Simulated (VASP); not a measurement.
Computed with PBEsol GGA, VASP's PBE PAW potentials (set 64) (plane waves; VASP).

VASP input:

**INCAR**
```
# general
SYSTEM  = Cr3GaN
PREC    = Accurate
ENCUT   = 400
LREAL   = .False.   # projection in real space or not
LASPH   = .True.   # aspherical one-centre terms

# electronic loop
EDIFF   = 1E-6   # SCF stop (eV)
NELM    = 100   # most electronic steps
ALGO    = Normal   # blocked Davidson
LMAXMIX = 4   # l cut-off of mixed one-centre charges

# smearing
ISMEAR  = 0   # Gaussian
SIGMA   = 0.136   # width (eV)

# functional
GGA     = PS   # PBEsol

# spin
ISPIN   = 2

# ions
IBRION  = 2
NSW     = 50
ISIF    = 3   # ions, shape and volume
EDIFFG  = -0.01   # ionic stop

# output
LWAVE   = .False.
LCHARG  = .False.
LORBIT  = 11
```

### KPOINTS
```
Automatic mesh
0
Gamma
7 7 7
0 0 0
```

**POSCAR**
```
Cr3GaN
1
    3.8292000000     0.0000000000     0.0000000000
    0.0000000000     3.8292000000     0.0000000000
    0.0000000000     0.0000000000     3.8292000000
Cr Ga N
3 1 1
Direct
  0.5000000000   0.0000000000   0.5000000000
  0.0000000000   0.5000000000   0.5000000000
  0.5000000000   0.5000000000   0.0000000000
  0.0000000000   0.0000000000   0.0000000000
  0.5000000000   0.5000000000   0.5000000000
```

POTCAR, in this order: Cr_pv Ga_d N (PBE.64 set). Program: vasp_std. The INCAR's line for the spin-polarised start is left out here.

At this cut-off the stress carries a Pulay error, which pulls relaxed volumes low. Energy and stress use the plane-wave basis of the starting cell. The run has a spin-polarised start. Other spin orders were not tried in this run.

Question: Predict the energy per atom (σ→0), cell moment, volume per atom, band gap (on the k-mesh).

Answer: 
```yaml
energy per atom (σ→0): -8.896 eV/atom
cell_moment: 0.00 μB
band gap (on the k-mesh): none (metal, semimetal or under 0.01 eV)
volume_per_atom: 10.70 Å³/atom
```

OSZICAR:
```
...
       N       E                     dE             d eps       ncg     rms          rms(c)
DAV:   1    -0.445019864102E+02   -0.77511E-03   -0.13001E-02  3192   0.120E+00    0.234E-01
DAV:   2    -0.445014176324E+02    0.56878E-03   -0.40672E-03  3060   0.559E-01    0.823E-02
DAV:   3    -0.445012844161E+02    0.13322E-03   -0.41203E-04  3228   0.205E-01    0.384E-02
DAV:   4    -0.445012644839E+02    0.19932E-04   -0.65252E-05  3788   0.497E-02    0.126E-02
DAV:   5    -0.445012615263E+02    0.29576E-05   -0.72044E-06  3494   0.205E-02    0.654E-03
DAV:   6    -0.445012607894E+02    0.73691E-06   -0.14935E-06  2286   0.939E-03
   4 F= -.44501261E+02 E0= -.44481824E+02  d E =-.103927E+00  mag=     0.0000
```

The structure comes from a computed database's Cr3GaN entry (Pm-3m); how it stands against other phases isn't given here. This run relaxes it. Symmetry was kept, so distortions that lower it aren't found. The run is one of a series of settings (EDIFFG = -0.01, IBRION = 2, ISIF = 3, NSW = 50 against the base run), some of them coarse on purpose.
